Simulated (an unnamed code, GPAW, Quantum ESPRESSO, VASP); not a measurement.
**One structure in several programs: La2O3 (P-3m1, 5 atoms in the cell)**

Self-consistent single point.

```
La2O3
1.0
    1.92666    -3.33707     0.00000
    1.92666     3.33707     0.00000
    0.00000     0.00000     5.99514
La O
2 3
Direct
  0.33333   0.66667   0.24700
  0.66667   0.33333   0.75300
  0.00000   0.00000   0.00000
  0.33333   0.66667   0.64700
  0.66667   0.33333   0.35300
```

Shared settings, as the unnamed code writes them: kpoints.mp_grid.grid = 3 3 2; scf.occupations.method = fermi_dirac; scf.occupations.width = 0.02 eV. Potentials and cutoffs stand in the table.

| code | model | pressure (GPa) | largest force (eV/Å) | gap on the mesh (eV) | cutoff |
|---|---|---|---|---|---|
| Quantum ESPRESSO | PBE, GBRV 1.5 ultrasoft (PBE) pseudopotentials | 11.70 | 0.624 | 3.928 | 40 Ry |
| VASP | PBE, VASP's PBE PAW potentials (set 64) | 7.13 | 0.584 | – | 400 eV |
| unnamed code | PBE, default PAW files | 10.78 | 0.602 | 3.904 | 420 eV |
| GPAW | PBE, GPAW PAW datasets PBE (gpaw-data 1.0.1) | – | 0.633 | 3.912 | 900 eV |

Size of the force on each atom (eV/Å): Sizes of forces hide their directions. They aren't converged with the 3 3 2 mesh: on the 7 7 4 mesh the unnamed code gives 0.630 on La1 and 0.147 on O4, so the close agreement on the oxygen atoms holds only at equal mesh.

| code | La1 | La2 | O3 | O4 | O5 |
|---|---|---|---|---|---|
| Quantum ESPRESSO | 0.624 | 0.624 | 0.000 | 0.124 | 0.124 |
| VASP | 0.584 | 0.584 | 0.000 | 0.126 | 0.126 |
| unnamed code | 0.602 | 0.602 | 0.000 | 0.121 | 0.121 |
| GPAW | 0.633 | 0.633 | 0.000 | 0.125 | 0.125 |

A dash marks a value that a program does not give, or that is left out as unsure.

No gap is tabulated for VASP: it is not read from that output, or partly filled or unconverged empty levels leave it unsure.

Gaps are read on the mesh. They shift a little with the mesh (the denser 7 7 4 mesh below gives slightly larger gaps), and band edges that lie off the mesh are missed.

The spread over the programs that give each value: pressure within 4.57 GPa; largest force within 0.049 eV/Å; gap on the mesh within 0.024 eV.

The unnamed code's pressure is given at a fixed set of plane waves, as the other plane-wave codes print theirs; with its correction for the finite basis it is 11.23 GPa (the shift of 0.45 GPa shows how far the cutoff is from converged). The pressure of GPAW is left out: its cutoff lies under the one at which its stress was checked. In the pressure, VASP (by 3.65) lies more than 1 GPa from the median of the plane-wave programs.

On the base mesh (7 7 4) the same programs gave: the unnamed code pressure 10.86 GPa, gap on the mesh 3.925 eV; GPAW gap on the mesh 3.935 eV; Quantum ESPRESSO pressure 11.78 GPa, gap on the mesh 3.953 eV; VASP pressure 7.16 GPa.

VASP's run is marked for a possible Pulay error in its stress at this cutoff; no cutoff test was made.

The starting cell has typed, rounded lattice constants, without a prior relaxation at this level. Its lattice was rescaled by a random factor within 2.5 % of one.

Left out of this page: ABINIT, Elk and SIESTA (not drawn, or without a comparable value); CP2K (on another mesh).

Keys are those of the unnamed code.
